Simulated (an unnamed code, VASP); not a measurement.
# SnTeS: VASP beside the unnamed code

Aim: how closely do two programs agree when they are given the same cell, functional and k mesh? The cell is taken from a series of runs on this material, whose earlier steps may have relaxed, scaled, displaced or heated it; both programs get it as it stands.

Method: plane waves, with VASP 6.6.1 beside it; PBE, in the unnamed code.

**1. Starting point**

The cell holds 3 atoms: 1 Sn, 1 S and 1 Te. Cell: a = 4.012 Å, b = 3.925 Å, c = 30.000 Å, α = 90.0°, β = 90.0°, γ = 120.7°. Vacuum lies along c.

As a file:

```xyz
3
Lattice="4.0119 0.0000 0.0000 -2.0060 3.3732 0.0000 0.0000 0.0000 30.0000" Properties=species:S:1:pos:R:3
Sn    0.0000    0.0149   10.1168
S     0.0000    2.2568   11.5239
Te    2.0060    1.1016    8.2593
```

**2. VASP: zone-centre phonons, PBE, pair 1**

Second derivatives magnify differences that forces hide, and they need a tight electronic threshold.

Lines of VASP's logs that name or quote its potential files are left out.

The input, INCAR:

```
SYSTEM = SnTeS
PREC = Accurate
ENCUT = 500
EDIFF = 1E-08
NELM = 120
ISMEAR = 1
SIGMA = 0.2
LREAL = .FALSE.
ALGO = Normal
GGA = PE
NBANDS = 19
LORBIT = 11
LWAVE = .FALSE.
LCHARG = .FALSE.
ISIF = 2
IBRION = 8
LASPH = .TRUE.
GGA_COMPAT = .FALSE.
NELMDL = -8
KPAR = 2
```

The input, POSCAR:

```
SnTeS
1.0
    4.0119439790      0.0000000000      0.0000000000
   -2.0059719895      3.3732479654      0.0000000000
    0.0000000000      0.0000000000     30.0000000000
Sn S Te
1 1 1
Direct
    0.0022014789      0.0044029578      0.3372253340
    0.3345186852      0.6690373705      0.3841307584
    0.6632798359      0.3265596717      0.2753105741
```

The input, KPOINTS:

```
Automatic mesh
0
Gamma
12 12 1
0 0 0
```

PAW data sets: Sn_d, S and Te (PBE family, release 64).

The run is started by

```
$ mpirun -np 2 vasp_std
```

Numbers of over 12 decimals in the logs are rounded to 6 here.

The log of the run:

```text
[banner, memory and clock lines left out]
running    2 mpi-ranks, on    1 nodes
 distrk:  each k-point on    1 cores,    2 groups
 distr:  one band on    1 cores,    1 groups

 POSCAR found type information on POSCAR SnS Te
 POSCAR found :  3 types and       3 ions
 LDA part: xc-table for (Slater+PW92), standard interpolation
 POSCAR, INCAR and KPOINTS ok, starting setup
 FFT: planning ... GRIDC
 FFT: planning ... GRID_SOFT
 FFT: planning ... GRID
 WAVECAR not read
 entering main loop
       N       E                     dE             d eps       ncg     rms          rms(c)
DAV:   1     0.168424142372E+03    0.16842E+03   -0.99769E+03  1978   0.967E+02
DAV:   2     0.808150368733E+01   -0.16034E+03   -0.15708E+03  2153   0.212E+02
DAV:   3    -0.112930042527E+02   -0.19375E+02   -0.19276E+02  2163   0.836E+01
DAV:   4    -0.118578230663E+02   -0.56482E+00   -0.56349E+00  2334   0.174E+01
DAV:   5    -0.118726858844E+02   -0.14863E-01   -0.14862E-01  2486   0.260E+00
DAV:   6    -0.118728283693E+02   -0.14248E-03   -0.14248E-03  2381   0.235E-01
DAV:   7    -0.118728349886E+02   -0.66193E-05   -0.66194E-05  2525   0.446E-02
DAV:   8    -0.118728350835E+02   -0.94904E-07   -0.94585E-07  2413   0.555E-03    0.699E+00
DAV:   9    -0.115331368601E+02    0.33970E+00   -0.14314E+00  2119   0.828E+00    0.463E+00
DAV:  10    -0.115348675858E+02   -0.17307E-02   -0.59113E-01  1784   0.407E+00    0.174E+00
DAV:  11    -0.115221035733E+02    0.12764E-01   -0.16322E-01  1949   0.193E+00    0.434E-01
DAV:  12    -0.115207989987E+02    0.13046E-02   -0.90281E-03  2082   0.743E-01    0.345E-01
DAV:  13    -0.115208000970E+02   -0.10983E-05   -0.33452E-03  2147   0.261E-01    0.193E-01
DAV:  14    -0.115207352872E+02    0.64810E-04   -0.17541E-03  2141   0.217E-01    0.928E-02
[...]
DAV:  26    -0.115208960616E+02   -0.45892E-06   -0.15129E-08  1897   0.608E-04    0.105E-03
DAV:  27    -0.115208964716E+02   -0.41008E-06   -0.41847E-09  1757   0.269E-04    0.358E-04
DAV:  28    -0.115208968986E+02   -0.42696E-06   -0.37279E-09  1750   0.215E-04    0.206E-04
DAV:  29    -0.115208970832E+02   -0.18462E-06   -0.10733E-09  1738   0.140E-04    0.940E-05
DAV:  30    -0.115208971821E+02   -0.98908E-07   -0.49245E-10  1531   0.923E-05    0.728E-05
DAV:  31    -0.115208972146E+02   -0.32504E-07    0.22917E-10  1788   0.457E-05    0.436E-05
DAV:  32    -0.115208972313E+02   -0.16725E-07    0.34377E-10  1596   0.300E-05    0.223E-05
DAV:  33    -0.115208972375E+02   -0.61877E-08    0.38034E-10  1556   0.240E-05
   1 F= -.11520897E+02 E0= -.11520608E+02  d E =-.867112E-03
 Linear response reoptimize wavefunctions to high precision
DAV:   1    -0.115208972404E+02   -0.28977E-08    0.40286E-10  1660   0.122E-05
DAV:   2    -0.115208972405E+02   -0.25466E-10    0.40359E-10  1162   0.497E-06
 Linear response DOF=           9
 Linear response progress:
  Degree of freedom:   1/  9
       N       E                     dE             d eps       ncg     rms          rms(c)
RMM:   1    -0.209589195182E+00   -0.20959E+00    0.64902E-01  3304   0.129E+01
RMM:   2    -0.215160099563E+00   -0.55709E-02   -0.14837E-02  5120   0.902E-01    0.914E-02
RMM:   3    -0.215038738794E+00    0.12136E-03   -0.12978E-03  5596   0.252E-01    0.496E-02
RMM:   4    -0.214762761425E+00    0.27598E-03   -0.13461E-04  5672   0.839E-02    0.211E-02
RMM:   5    -0.214644932740E+00    0.11783E-03   -0.22822E-05  5650   0.343E-02    0.591E-03
RMM:   6    -0.214650002561E+00   -0.50698E-05   -0.30414E-06  6307   0.130E-02    0.266E-03
RMM:   7    -0.214657990314E+00   -0.79878E-05   -0.54923E-07  6145   0.501E-03    0.558E-04
RMM:   8    -0.214660029613E+00   -0.20393E-05    0.74678E-08  6298   0.213E-03    0.158E-04
RMM:   9    -0.214661015153E+00   -0.98554E-06    0.39879E-08  6323   0.939E-04    0.600E-05
RMM:  10    -0.214661016223E+00   -0.10700E-08   -0.75396E-09  6513   0.436E-04    0.262E-05
 first order change of Fermi-energy   0.19355E-03
[...]
RMM:  18    -0.237832333506E+00    0.25684E-07    0.40459E-09  3556   0.205E-05    0.295E-06
RMM:  19    -0.237832329182E+00    0.43239E-08   -0.59729E-10  3321   0.170E-05    0.762E-07
 first order change of Fermi-energy   0.13078E+01
 force on displaced ion       1 direction 3 :   0.000  -0.384 -10.150
 Linear response progress:
  Degree of freedom:   4/  9
       N       E                     dE             d eps       ncg     rms          rms(c)
RMM:   1    -0.103998736192E+00   -0.10400E+00    0.37397E-02  6601   0.177E+00
RMM:   2    -0.102702424397E+00    0.12963E-02   -0.36082E-03  5206   0.336E-01    0.117E-01
RMM:   3    -0.102999034780E+00   -0.29661E-03   -0.28501E-04  5361   0.997E-02    0.544E-02
RMM:   4    -0.103322845971E+00   -0.32381E-03   -0.84032E-05  5578   0.493E-02    0.129E-02
RMM:   5    -0.103363398920E+00   -0.40553E-04   -0.56403E-06  5784   0.149E-02    0.559E-03
RMM:   6    -0.103352829268E+00    0.10570E-04   -0.52956E-07  5863   0.439E-03    0.252E-03
RMM:   7    -0.103366831857E+00   -0.14003E-04   -0.21423E-07  5547   0.202E-03    0.254E-04
RMM:   8    -0.103366110283E+00    0.72157E-06   -0.82552E-08  6190   0.563E-04    0.104E-04
RMM:   9    -0.103365392931E+00    0.71735E-06    0.44546E-07  5876   0.203E-04    0.423E-05
RMM:  10    -0.103365717473E+00   -0.32454E-06   -0.58211E-07  6120   0.870E-05    0.226E-05
[...]
RMM:   1    -0.136361184340E+00   -0.13636E+00    0.31638E-02  3822   0.181E+00
RMM:   2    -0.134126688649E+00    0.22345E-02   -0.35960E-03  3123   0.311E-01    0.125E-01
RMM:   3    -0.133924423411E+00    0.20227E-03   -0.31231E-04  3185   0.105E-01    0.642E-02
RMM:   4    -0.133935655237E+00   -0.11232E-04   -0.11902E-04  3030   0.562E-02    0.423E-02
RMM:   5    -0.133935618621E+00    0.36616E-07   -0.30188E-05  3220   0.317E-02    0.138E-02
RMM:   6    -0.133921855965E+00    0.13763E-04   -0.26488E-06  3346   0.105E-02    0.373E-03
RMM:   7    -0.133916589725E+00    0.52662E-05   -0.42992E-07  3254   0.353E-03    0.120E-03
RMM:   8    -0.133919664527E+00   -0.30748E-05   -0.10334E-07  3125   0.172E-03    0.347E-04
RMM:   9    -0.133919457177E+00    0.20735E-06   -0.18452E-08  3523   0.603E-04    0.157E-04
RMM:  10    -0.133918762130E+00    0.69505E-06   -0.15859E-07  3215   0.402E-04    0.891E-05
RMM:  11    -0.133918957653E+00   -0.19552E-06   -0.98758E-09  3415   0.163E-04    0.511E-05
RMM:  12    -0.133919565196E+00   -0.60754E-06   -0.25635E-07  3172   0.276E-04    0.571E-05
RMM:  13    -0.133919664593E+00   -0.99397E-07    0.11326E-07  3460   0.103E-04    0.198E-05
RMM:  14    -0.133919878438E+00   -0.21385E-06   -0.34040E-08  3373   0.121E-04    0.190E-05
RMM:  15    -0.133919950231E+00   -0.71793E-07    0.95278E-08  3570   0.333E-05    0.639E-06
RMM:  16    -0.133920012923E+00   -0.62691E-07    0.12381E-07  3307   0.347E-05    0.638E-06
RMM:  17    -0.133920002615E+00    0.10307E-07   -0.77732E-08  3424   0.131E-05    0.216E-06
RMM:  18    -0.133920017658E+00   -0.15042E-07   -0.57379E-08  3385   0.122E-05    0.121E-06
RMM:  19    -0.133920021557E+00   -0.38993E-08   -0.26749E-08  3239   0.616E-06    0.717E-07
 first order change of Fermi-energy  -0.52339E+00
 force on displaced ion       2 direction 3 :   0.000  -0.301  -7.277
 Linear response progress:
  Degree of freedom:   7/  9
       N       E                     dE             d eps       ncg     rms          rms(c)
RMM:   1    -0.434853751991E-01   -0.43485E-01    0.26734E-02  6332   0.886E-01
RMM:   2    -0.433498403497E-01    0.13553E-03   -0.18889E-03  5012   0.225E-01    0.613E-02
RMM:   3    -0.434658884146E-01   -0.11605E-03   -0.12274E-04  5513   0.669E-02    0.385E-02
RMM:   4    -0.436134436321E-01   -0.14756E-03   -0.22684E-05  5578   0.310E-02    0.766E-03
RMM:   5    -0.436376596521E-01   -0.24216E-04   -0.14175E-06  6018   0.831E-03    0.290E-03
RMM:   6    -0.436378327514E-01   -0.17310E-06   -0.20171E-07  5554   0.322E-03    0.399E-04
RMM:   7    -0.436389260352E-01   -0.10933E-05    0.12280E-07  5975   0.887E-04    0.235E-04
RMM:   8    -0.436395910409E-01   -0.66501E-06    0.11695E-07  5721   0.328E-04    0.312E-05
RMM:   9    -0.436395950118E-01   -0.39708E-08    0.17651E-07  6370   0.973E-05    0.178E-05
RMM:  10    -0.436395678631E-01    0.27149E-07   -0.74849E-09  5879   0.325E-05    0.667E-06
RMM:  11    -0.436395749357E-01   -0.70726E-08   -0.11112E-08  5958   0.148E-05    0.285E-06
 first order change of Fermi-energy  -0.96270E-04
 force on displaced ion       3 direction 1 :  -2.046   0.001  -0.000
 Linear response progress:
  Degree of freedom:   8/  9
       N       E                     dE             d eps       ncg     rms          rms(c)
RMM:   1    -0.429526744206E-01   -0.42953E-01    0.23986E-02  3674   0.868E-01
RMM:   2    -0.427414410338E-01    0.21123E-03   -0.17480E-03  2924   0.219E-01    0.595E-02
RMM:   3    -0.428595290066E-01   -0.11809E-03   -0.11054E-04  3230   0.647E-02    0.366E-02
RMM:   4    -0.430100331635E-01   -0.15050E-03   -0.23204E-05  3215   0.309E-02    0.702E-03
RMM:   5    -0.430312654339E-01   -0.21232E-04   -0.15390E-06  3502   0.849E-03    0.285E-03
RMM:   6    -0.430302401636E-01    0.10253E-05   -0.13706E-07  3230   0.305E-03    0.634E-04
RMM:   7    -0.430312003653E-01   -0.96020E-06    0.18098E-08  3430   0.986E-04    0.302E-04
RMM:   8    -0.430319735115E-01   -0.77315E-06   -0.67090E-09  3250   0.353E-04    0.140E-04
RMM:   9    -0.430322633108E-01   -0.28980E-06    0.84054E-08  3312   0.199E-04    0.240E-05
RMM:  10    -0.430322203086E-01    0.43002E-07    0.11289E-07  3507   0.604E-05    0.126E-05
RMM:  11    -0.430322326992E-01   -0.12391E-07   -0.66157E-08  3409   0.294E-05    0.525E-06
RMM:  12    -0.430322580292E-01   -0.25330E-07   -0.63993E-08  3656   0.123E-05    0.387E-06
RMM:  13    -0.430322713379E-01   -0.13309E-07    0.25775E-08  3226   0.151E-05    0.260E-06
RMM:  14    -0.430322642098E-01    0.71281E-08    0.37718E-08  3373   0.569E-06    0.168E-06
 first order change of Fermi-energy  -0.89826E-01
 force on displaced ion       3 direction 2 :  -0.000  -1.663   0.002
 Linear response progress:
  Degree of freedom:   9/  9
       N       E                     dE             d eps       ncg     rms          rms(c)
RMM:   1    -0.763933746320E-01   -0.76393E-01    0.40961E-02  3720   0.100E+00
RMM:   2    -0.759583466565E-01    0.43503E-03   -0.18960E-03  3087   0.218E-01    0.924E-02
RMM:   3    -0.758510596970E-01    0.10729E-03   -0.17862E-04  3069   0.743E-02    0.615E-02
RMM:   4    -0.759500852224E-01   -0.99026E-04   -0.51634E-05  2955   0.373E-02    0.318E-02
RMM:   5    -0.759345695772E-01    0.15516E-04   -0.12748E-05  3222   0.208E-02    0.119E-02
RMM:   6    -0.759314298364E-01    0.31397E-05   -0.11283E-06  3060   0.705E-03    0.743E-03
RMM:   7    -0.759286959942E-01    0.27338E-05   -0.46347E-07  3194   0.407E-03    0.142E-03
RMM:   8    -0.759305353888E-01   -0.18394E-05   -0.91926E-08  3316   0.114E-03    0.488E-04
RMM:   9    -0.759327420954E-01   -0.22067E-05   -0.42534E-08  3174   0.703E-04    0.185E-04
RMM:  10    -0.759335243851E-01   -0.78229E-06    0.22099E-07  3409   0.301E-04    0.119E-04
RMM:  11    -0.759345210514E-01   -0.99667E-06   -0.14491E-07  3084   0.408E-04    0.749E-05
RMM:  12    -0.759346553269E-01   -0.13428E-06   -0.35826E-07  3602   0.157E-04    0.358E-05
RMM:  13    -0.759350680942E-01   -0.41277E-06    0.35354E-08  3200   0.167E-04    0.185E-05
RMM:  14    -0.759350750744E-01   -0.69802E-08    0.20056E-07  3270   0.718E-05    0.182E-05
RMM:  15    -0.759351231237E-01   -0.48049E-07   -0.56999E-08  3357   0.697E-05    0.735E-06
RMM:  16    -0.759351364095E-01   -0.13286E-07    0.60534E-08  3370   0.331E-05    0.482E-06
RMM:  17    -0.759351374885E-01   -0.10790E-08   -0.43428E-08  3270   0.334E-05    0.306E-06
 first order change of Fermi-energy  -0.78448E+00
 force on displaced ion       3 direction 3 :  -0.000   0.003  -4.807
 Linear response finished
```

OUTCAR, selected parts (step 2):

```text
ion  position               nearest neighbor table
   1  0.002  0.004  0.337-   2 2.65   2 2.70   2 2.70   3 2.94   3 2.94   3 2.95
   2  0.335  0.669  0.384-   1 2.65   1 2.70   1 2.70
   3  0.663  0.327  0.275-   1 2.94   1 2.94   1 2.95

  LATTYP: Found a base centered orthorhombic cell.
 ALAT       =     4.0119439790
 B/A-ratio  =     1.6816027258
 C/A-ratio  =     7.4776717115

 Subroutine GETGRP returns: Found  2 space group operations
 (whereof  2 operations were pure point group operations)

The static configuration has the point symmetry C_1h.

 Found     43 irreducible k-points:

   k-points           NKPTS =     43   k-points in BZ     NKDIM =     43   number of bands    NBANDS=     19

   dimension x,y,z NGX =    30 NGY =   30 NGZ =  224
   dimension x,y,z NGXF=    60 NGYF=   60 NGZF=  448

   ENCUT  =  500.0 eV  36.75 Ry    6.06 a.u.   7.31  7.16 54.70*2*pi/ulx,y,z

   NELECT =      26.0000    total number of electrons

 k-points in reciprocal lattice and weights: Automatic mesh
   0.00000000  0.00000000  0.00000000       0.007
   0.08333333 -0.00000000  0.00000000       0.028
   0.16666667 -0.00000000  0.00000000       0.028
   0.25000000  0.00000000  0.00000000       0.028
   0.33333333 -0.00000000  0.00000000       0.028
   0.41666667 -0.00000000  0.00000000       0.028
   0.50000000  0.00000000  0.00000000       0.014
   0.00000000  0.08333333  0.00000000       0.014
   0.08333333  0.08333333  0.00000000       0.028
[...]
0.16666667  0.41666667  0.00000000       0.014
   0.00000000  0.50000000  0.00000000       0.007

 average (electrostatic) potential at core
       1-110.4629       2 -94.5476       3 -97.0761

  Total       -0.8769507     -0.5487375      0.0024595      0.0000000     -0.0023956      0.0000000
  in kB       -3.4606796     -2.1654633      0.0097058      0.0000000     -0.0094538      0.0000000
  external PRESSURE =      -1.8721457 kB  Pullay stress =       0.0000000 kB

  energy-cutoff  :      500.00
  volume of cell :      406.00
      direct lattice vectors                 reciprocal lattice vectors
     4.011943979  0.000000000  0.000000000     0.249255724  0.148225095  0.000000000
    -2.005971989  3.373247965  0.000000000     0.000000000  0.296450190  0.000000000
     0.000000000  0.000000000 30.000000000     0.000000000  0.000000000  0.033333333

 POSITION                                       TOTAL-FORCE (eV/Angst)
 -----------------------------------------------------------------------------------
     -0.00000      0.01485     10.11676         0.000000      0.001147     -0.002198
     -0.00000      2.25683     11.52392        -0.000000     -0.001572      0.008129
      2.00597      1.10157      8.25932         0.000000      0.000424     -0.005932
 -----------------------------------------------------------------------------------
    total drift:                                0.000000     -0.000304     -0.000487

 Eigenvectors and eigenvalues of the dynamical matrix
 ----------------------------------------------------

   1 f  =    8.290143 THz    52.088506 2PiTHz  276.529413 cm-1    34.285262 meV
             X         Y         Z           dx          dy          dz
     -0.000000  0.014852 10.116760     0.000000   -0.028385   -0.463821
     -0.000000  2.256829 11.523923     0.000000    0.058222    0.883549
      2.005972  1.101567  8.259317    -0.000000   -0.001835    0.003362

   2 f  =    4.602994 THz    28.921466 2PiTHz  153.539364 cm-1    19.036446 meV
             X         Y         Z           dx          dy          dz
     -0.000000  0.014852 10.116760     0.000000    0.459218    0.065655
     -0.000000  2.256829 11.523923    -0.000000   -0.871517    0.107080
      2.005972  1.101567  8.259317     0.000000   -0.007169   -0.117255

   3 f  =    4.140253 THz    26.013978 2PiTHz  138.103980 cm-1    17.122704 meV
             X         Y         Z           dx          dy          dz
     -0.000000  0.014852 10.116760     0.405842    0.000000   -0.000000
     -0.000000  2.256829 11.523923    -0.911766    0.000000   -0.000000
      2.005972  1.101567  8.259317     0.063053    0.000000    0.000000

   4 f  =    4.114726 THz    25.853586 2PiTHz  137.252488 cm-1    17.017132 meV
             X         Y         Z           dx          dy          dz
     -0.000000  0.014852 10.116760    -0.000000    0.075336   -0.596342
     -0.000000  2.256829 11.523923     0.000000   -0.140207   -0.304157
      2.005972  1.101567  8.259317     0.000000   -0.002189    0.725621

   5 f  =    2.670822 THz    16.781271 2PiTHz   89.089039 cm-1    11.045628 meV
             X         Y         Z           dx          dy          dz
     -0.000000  0.014852 10.116760    -0.637133   -0.000000   -0.000000
     -0.000000  2.256829 11.523923    -0.232786   -0.000000    0.000000
      2.005972  1.101567  8.259317     0.734760    0.000000   -0.000000

   6 f  =    2.418795 THz    15.197736 2PiTHz   80.682311 cm-1    10.003327 meV
             X         Y         Z           dx          dy          dz
     -0.000000  0.014852 10.116760     0.000000   -0.594679   -0.002506
     -0.000000  2.256829 11.523923     0.000000   -0.319484    0.002161
      2.005972  1.101567  8.259317    -0.000000    0.737750    0.001081

   7 f/i=    0.007441 THz     0.046754 2PiTHz    0.248208 cm-1     0.030774 meV
             X         Y         Z           dx          dy          dz
     -0.000000  0.014852 10.116760    -0.000000   -0.648958   -0.088355
     -0.000000  2.256829 11.523923    -0.000000   -0.336444   -0.046102
      2.005972  1.101567  8.259317    -0.000000   -0.668834   -0.091588

   8 f/i=    0.008412 THz     0.052854 2PiTHz    0.280595 cm-1     0.034789 meV
             X         Y         Z           dx          dy          dz
     -0.000000  0.014852 10.116760    -0.000000   -0.088594    0.645850
     -0.000000  2.256829 11.523923    -0.000000   -0.046318    0.336501
      2.005972  1.101567  8.259317    -0.000000   -0.091248    0.671807

   9 f/i=    0.009612 THz     0.060391 2PiTHz    0.320606 cm-1     0.039750 meV
             X         Y         Z           dx          dy          dz
     -0.000000  0.014852 10.116760     0.655251   -0.000000    0.000000
     -0.000000  2.256829 11.523923     0.338370   -0.000000    0.000000
      2.005972  1.101567  8.259317     0.675390   -0.000000    0.000000

 ELASTIC MODULI CONTR FROM IONIC RELAXATION (kBar)
 Direction    XX          YY          ZZ          XY          YZ          ZX
 --------------------------------------------------------------------------------
 XX         -48.2568    -33.3407    -72.1291      0.0000      5.1744     -0.0000
 YY         -33.3407    -55.1733    -75.2994     -0.0000    -10.4865      0.0000
 ZZ         -72.1291    -75.2994   -140.4430      0.0000     -1.4097     -0.0000
 XY           0.0000     -0.0000      0.0000    -15.8254      0.0000     -1.9810
 YZ           5.1744    -10.4865     -1.4097      0.0000    -16.4692      0.0000
 ZX          -0.0000      0.0000     -0.0000     -1.9810      0.0000    -65.6105
 --------------------------------------------------------------------------------
```

[end of part 1 of 2]

[Lines on the potential files, build, host, timing and source positions are cut from VASP's logs without a mark.]

[Logs are printed without paths, hosts, clocks, repeated set-up lines and the standing remarks that a program may print on its own settings, such as how far it seeks lower states.]

[Hosts, paths, dates, database ids (printed as entryN), source tags and the programs' standing remarks are cut or masked in the printed files.]

[VASP runs that did not converge can be left out without a line of their own.]
